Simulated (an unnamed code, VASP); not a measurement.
**Cross-check of ZrSe2 between VASP and the unnamed code**

Aim: how closely do two programs agree when they are given the same cell, functional and k mesh? Of the first pair: The structure shown is the start of the unnamed-code relaxation below; VASP solves that cell, so the two are compared at the walk's first step.

Calculated with the unnamed code; plane waves, with VASP 6.6.1 beside it; PBEsol.

## Step 1: Starting point

The cell holds 3 atoms: 1 Zr and 2 Se. Its edges and angles: a = 3.419 Å, b = 3.419 Å, c = 30.630 Å, α = 90.0°, β = 90.0°, γ = 120.0°. Vacuum lies along c. The height across the vacuum is the one that the program set for its solve, not the one typed.

Coordinates:

```cif
data_structure
_symmetry_space_group_name_H-M 'P 1'
_symmetry_Int_Tables_number 1
_cell_length_a 3.4191
_cell_length_b 3.4191
_cell_length_c 30.6298
_cell_angle_alpha 90.000
_cell_angle_beta 90.000
_cell_angle_gamma 120.000
_cell_volume 310.10
loop_
_atom_site_label
_atom_site_type_symbol
_atom_site_fract_x
_atom_site_fract_y
_atom_site_fract_z
_atom_site_occupancy
Zr1 Zr 0.00000 0.00000 0.31135 1
Se2 Se 0.33333 0.66667 0.36710 1
Se3 Se 0.33333 0.66667 0.25561 1
```

## Step 2: unnamed code: relaxation, PBEsol

The unnamed code runs on its default PAW (the set named soft_2) files.

The two programs are compared at the cell with which this relaxation starts, whose forces are those of its first step.

input.yaml reads:

```yaml
crystal:
  lattice:
    - [3.4191, 0.0, 0.0]
    - [-1.70955, 2.9610274581, 0.0]
    - [0.0, 0.0, 19.0734527815]
  atoms:
    - { symbol: Zr, position: [0.0, 0.0, 0.5] }
    - { symbol: Se, position: [0.3333333333, 0.6666666667, 0.5895191935] }
    - { symbol: Se, position: [0.3333333333, 0.6666666667, 0.4104808065] }
  periodic: [true, true, false]
kpoints:
  mp_grid: { grid: [9, 9, 1] }
hamiltonian:
  xc: pbesol
scf:
  occupations: { method: fermi_dirac, width: 0.02 }
relax:
  f_tol: 0.01
  max_steps: 80
  cell: {}
```

Started as:

```
$ dft run input.yaml --threads 4 --pin off --max-ram 14745MiB --backend cpu --events-out ev --progress --plain --runs-dir out
```

Numbers of over 12 decimals in the logs are rounded to 6 here.

Output:

```text
Warning: crystal.periodic: the lattice vector that does not repeat stood 0.000° off the slab's normal, 19.073 Å along it as the deck builds it. The run solves the slab on a vector along the normal, 30.630 Å long, with every atom where it was (on the deck's vector they left 15.66 Å outside them, and the widest stretch free of ions among them is 1.71 Å). A fractional position that the run reports is one of the run's ce [...]
crystal.periodic: the lattice vector that does not repeat stood 0.000° off the slab's normal, 19.073 Å along it as the deck builds it. The run solves the slab on a vector along the normal, 30.630 Å long, with every atom where it was (on the deck's vector they left 15.66 Å outside them, and the widest stretch free of ions among them is 1.71 Å). A fractional position that the run reports is one of the run's cell, which [...]
Engine: dft, aarch64-unknown-linux-gnu
Pseudopotentials: kind: paw
Pseudopotential: Zr, paw, valence charge 12, recommended cutoff 420 eV (normal), Zr.paw
Pseudopotential: Se, paw, valence charge 16, recommended cutoff 420 eV (normal), Se.paw
Functional definition: PBEsol
  exchange = pbesol_x
  correlation = pbesol_c
Crystal: 3 atoms, lattice volume = 310.097 Å³
Basis set: ecut = 420 eV, 6079 PW (Γ), exchange–correlation on 48×48×432 points (8 copies of the dense FFT grid, shifted against one another)
Bands: 27, of which v1, the nominal top of the filled ones, is band 22 counted from 1 (21 counted from 0)
Symmetry: 12 space group operations
Space group: P-6m2 (ITA 187), of the structure as read, at distance tolerance 6.8e-5 Å
k-points: 12 of 81 (time reversal used)
Non-local potential: Zr, projectors of the file, l = 0: 3, l = 1: 2, l = 2: 2, l = 3: 2
Non-local potential: Se, projectors of the file, l = 0: 2, l = 1: 2, l = 2: 3, l = 3: 1
PAW form: soft (Blöchl's): semilocal exchange-correlation on the pseudo side does not see the compensation charge
PAW frozen core: Zr, regenerated for the run's functional, and the local potential with it (the file was generated under x = pbe(κ = 0.804, μ = 0.219515), c = pbe(β = 0.066725))
PAW frozen core: Se, regenerated for the run's functional, and the local potential with it (the file was generated under x = pbe(κ = 0.804, μ = 0.219515), c = pbe(β = 0.066725))
PAW one-centre angular grid: Zr, 590 points (default); XC on 64 Gauss nodes
PAW one-centre angular grid: Se, 590 points (default); XC on 64 Gauss nodes
Initial density: superposition of atomic densities (neutral atoms: chi_scale 0, normalization atom), corrected by the library's trained network
Initial wavefunctions: pseudopotential atomic-orbital guess
Functional: x = pbesol(κ = 0.804, μ = 0.123457), c = pbesol(β = 0.046)
SCF iter   1: F=—  HF=-14980.250683 eV  |F-HF|=—  |Δ(HF+E_count)|=         —  Δρ=2.55e-3  dr2=2.23e-2  ethr=1.77e-3  ⟨swp⟩=13.7  Hψ=2114  notcnv=0
[...]
relax step   3: F+E_penalty+E_count = -14980.53733543 eV  Δ(F+E_penalty+E_count) = +1.566e-2 eV  max|allowed force component| = 7.700e-1 eV/Å  Δτ_max = 0.1237 Å  P = -0.210 N/m  Ω = 361.528 Å³  energy of the carried Pulay correction = -1.514e-3 eV  fix = [c, alpha, beta]  (7 SCF iters, dr2 threshold 3.00e-7 eV, rejected (line search))
[...]
relax step   4: F+E_penalty+E_count = -14980.59151140 eV  Δ(F+E_penalty+E_count) = -3.851e-2 eV  max|allowed force component| = 2.325e-2 eV/Å  Δτ_max = 0.0517 Å  P = +0.144 N/m  Ω = 351.175 Å³  energy of the carried Pulay correction = -1.228e-3 eV  fix = [c, alpha, beta]  reactions: c +0.000 N/m  (10 SCF iters, accepted)
[...]
relax step   5: F+E_penalty+E_count = -14980.59173476 eV  Δ(F+E_penalty+E_count) = -2.234e-4 eV  max|allowed force component| = 3.287e-3 eV/Å  Δτ_max = 0.0036 Å  P = +0.020 N/m  Ω = 352.271 Å³  energy of the carried Pulay correction = -1.259e-3 eV  fix = [c, alpha, beta]  reactions: c +0.000 N/m  (6 SCF iters, dr2 threshold 3.38e-8 eV, accepted)
[...]
relax step   6: F+E_penalty+E_count = -14980.59309458 eV  Δ(F+E_penalty+E_count) = -1.360e-3 eV  max|allowed force component| = 2.388e-3 eV/Å  Δτ_max = 0.0000 Å  P = +0.024 N/m  Ω = 352.271 Å³  fix = [c, alpha, beta]  reactions: c +0.000 N/m  stress off target by 2.40e-2 N/m on what of the cell is left free  SCF on the basis re-selected at this cell (its energy is not comparable with the rows above)  (9 SCF iters)
basis re-selected at this cell: Δ(F+E_penalty+E_count) = -1.360e-3 eV, ΔP = +0.004 N/m vs the last step (what re-selecting the basis moved, of the pressure what is left beyond the Pulay correction that the steps carried, after the strain that the cell walked since its last selection, with what the two solves' SCF thresholds leave and, on support functions, any second-order correction that the steps lacked; it is no measure of the basis error at this ecutwfc). The dense FFT grid was sized anew with the basis: this SCF ran on 25×25×216 points, the steps before it on 24×24×216, so part of this shift can come from that change (see relax.cell in the input reference). [rest of the remark cut]
SCF converged after 9 iterations
Free energy (F): -14980.593095 eV
Harris-Foulkes:  -14980.593095 eV  (|F-HF|=4.33e-10)
Internal energy: -14980.593095 eV  (E = F + TS)
E sigma→0 (E₀):  -14980.593095 eV
Fermi energy:    -5.947188 eV
--- Per-component energies (eV) ---
  E_band       = -1528.152148
  E_kinetic    = 571.377188
  E_local      = -95643.943997  (includes V_loc(G=0)·N_el)
  E_nonlocal   = -1105.470484
  E_hartree    = 47340.958119
  E_xc         = -368.007539
  E_vxc        = -387.577534  (∫ρ·V_xc dr)
  E_paw        = -6634.847802  (= ΣΔE_a)
  E_vpaw       = 355.547543  (= ΣTr[D̂ρ^β])
  E_aug_tail   = -0.001150  (compensation charges beyond the density's cutoff)
  E_ewald      = 40857.159949
  E_core_change = 2.182621  (= ΣΔE_core)
  E_smearing   = -0.000000  (= −TS)
  E_closure    = -0.000000  (closes the sum)
  Σ components = -14980.593095   (vs F -14980.593095, Δ=0.00e0)
--- Forces (eV/Å), atoms counted from 1 ---
  atom   1  Zr     0.00000000    -0.00000000     0.00000000
  atom   2  Se     0.00000000    -0.00000000     0.00238810
  atom   3  Se     0.00000000    -0.00000000    -0.00238810
  max |Σ_I F_I| component: 1.97e-16 eV/Å
--- 2D stress c σ (N/m, compression-positive) ---
        0.024040      -0.000000       0.000000
       -0.000000       0.024040       0.000000
        0.000000       0.000000       0.000000
  P = ½ c Tr σ = 0.0240 N/m
--- Relaxed structure (5 steps of the walk, 4 accepted, 1 SCFs on fresh bases) ---
  F+E_penalty+E_count = -14980.59309458 eV   max|allowed force component| = 2.388e-3 eV/Å   (the final SCF, on the basis selected at the relaxed cell)
  cell:  # Å, volume = 352.2715 Å³
    - [3.644195, 0.0, 0]
    - [-1.822098, 3.155966, 0]
    - [0, 0, 30.629760]
  atoms:
    - { symbol: Zr, position: [0, -2.8783559898885975e-17, 0.311355] }
    - { symbol: Se, position: [0.333333, 0.666667, 0.366261] }
    - { symbol: Se, position: [0.333333, 0.666667, 0.256449] }
```

It took 15 s on 4 threads of Arm Neoverse V1, shared host; peak memory 0.64 GiB.

In the SCF lines HF is the Harris–Foulkes energy and dr2 the Hartree energy of the density residual, in eV; the loop may stop once dr2 is under the threshold and the program's other checks hold. Hψ counts applications of the Hamiltonian.

## Step 3: VASP: single point, PBEsol, start cell, pair 1

The same cell, functional, mesh and smearing now go to VASP, with its own data sets.

Lines of VASP's logs that name or quote its potential files are left out.

INCAR reads:

```
SYSTEM = ZrSe2
PREC = Accurate
ENCUT = 400
EDIFF = 1E-06
NELM = 120
ISMEAR = -1
SIGMA = 0.02
LREAL = .FALSE.
ALGO = Normal
GGA = PS
NBANDS = 18
LASPH = .TRUE.
LORBIT = 11
LWAVE = .FALSE.
LCHARG = .FALSE.
ISIF = 2
LDIPOL = .TRUE.
IDIPOL = 3
DIPOL = 0.5 0.5 0.311
LVHAR = .TRUE.
GGA_COMPAT = .FALSE.
EFERMI = MIDGAP
NELMDL = -8
```

POSCAR reads:

```
ZrSe2
1.0
    3.4191000000      0.0000000000      0.0000000000
   -1.7095500000      2.9610270000      0.0000000000
    0.0000000000      0.0000000000     30.6297600000
Zr Se
1 2
Direct
    0.0000000000      0.0000000000      0.3113549045
    0.3333333333      0.6666666667      0.3670994157
    0.3333333333      0.6666666667      0.2556104259
```

KPOINTS reads:

```
Automatic mesh
0
Gamma
9 9 1
0 0 0
```

Potentials, in the order of the species: Zr_sv and Se (PBE family, release 64).

Started as:

```
$ mpirun -np 1 vasp_std
```

Output:

```text
[banner, memory and clock lines left out]
running    1 mpi-ranks, on    1 nodes
 distrk:  each k-point on    1 cores,    1 groups
 distr:  one band on    1 cores,    1 groups

 POSCAR found type information on POSCAR ZrSe
 POSCAR found :  2 types and       3 ions
|                                                                             |
|               ----> ADVICE to this user running VASP <----                  |
|                                                                             |
|     You enforced a specific xc type in the INCAR file but a different       |
|     [... a line on the potential file left out ...]
|     I HOPE YOU KNOW WHAT YOU ARE DOING!                                     |
|                                                                             |

 LDA part: xc-table for (Slater+PW92), standard interpolation
 POSCAR, INCAR and KPOINTS ok, starting setup
 FFT: planning ... GRIDC
 FFT: planning ... GRID_SOFT
 FFT: planning ... GRID
 WAVECAR not read
 entering main loop
       N       E                     dE             d eps       ncg     rms          rms(c)
DAV:   1     0.130928084825E+03    0.13093E+03   -0.95647E+03   600   0.808E+02
DAV:   2    -0.567758890300E+01   -0.13661E+03   -0.13282E+03   606   0.195E+02
DAV:   3    -0.208798282710E+02   -0.15202E+02   -0.15166E+02   818   0.558E+01
DAV:   4    -0.211351077883E+02   -0.25528E+00   -0.25486E+00   592   0.801E+00
DAV:   5    -0.211481589037E+02   -0.13051E-01   -0.13039E-01   712   0.126E+00
DAV:   6    -0.211482881313E+02   -0.12923E-03   -0.12920E-03   590   0.154E-01
DAV:   7    -0.211482917731E+02   -0.36418E-05   -0.36416E-05   656   0.194E-02
DAV:   8    -0.211482918434E+02   -0.70237E-07   -0.70228E-07   520   0.308E-03    0.177E+01
DAV:   9    -0.201306190398E+02    0.10177E+01   -0.37672E+00   506   0.110E+01    0.785E+00
DAV:  10    -0.200023478440E+02    0.12827E+00   -0.10784E+00   534   0.503E+00    0.237E+00
DAV:  11    -0.199750660719E+02    0.27282E-01   -0.21070E-01   536   0.241E+00    0.620E-01
DAV:  12    -0.199720349545E+02    0.30311E-02   -0.14936E-02   672   0.805E-01    0.271E-01
DAV:  13    -0.199707659150E+02    0.12690E-02   -0.49430E-03   584   0.460E-01    0.879E-02
DAV:  14    -0.199708055070E+02   -0.39592E-04   -0.81929E-04   552   0.203E-01    0.583E-02
[...]
DAV:  19    -0.199717164258E+02   -0.21172E-03   -0.11338E-05   548   0.190E-02    0.709E-03
DAV:  20    -0.199717267355E+02   -0.10310E-04   -0.11270E-06   532   0.463E-03    0.492E-03
DAV:  21    -0.199717579715E+02   -0.31236E-04   -0.18941E-06   476   0.560E-03    0.135E-03
DAV:  22    -0.199717729541E+02   -0.14983E-04   -0.66921E-07   460   0.305E-03    0.161E-03
DAV:  23    -0.199717801423E+02   -0.71882E-05   -0.20957E-07   476   0.132E-03    0.723E-04
DAV:  24    -0.199717847235E+02   -0.45812E-05   -0.15998E-07   470   0.138E-03    0.583E-04
DAV:  25    -0.199717863343E+02   -0.16108E-05   -0.23439E-08   400   0.660E-04    0.337E-04
DAV:  26    -0.199717871268E+02   -0.79257E-06   -0.10030E-08   354   0.339E-04
   1 F= -.19971787E+02 E0= -.19971785E+02  d E =-.380442E-05
```

Hardware: 1 MPI rank of Intel Xeon Platinum 8488C (Sapphire Rapids), shared host.

(Continued in part 2 of 2.)

[Lines on the potential files, build, host, timing and source positions are cut from VASP's logs without a mark.]

[Logs are printed without paths, hosts, clocks, repeated set-up lines and the standing remarks that a program may print on its own settings, such as how far it seeks lower states.]

[Hosts, paths, dates, database ids (printed as entryN), source tags and the programs' standing remarks are cut or masked in the printed files.]

[VASP runs that did not converge can be left out without a line of their own.]
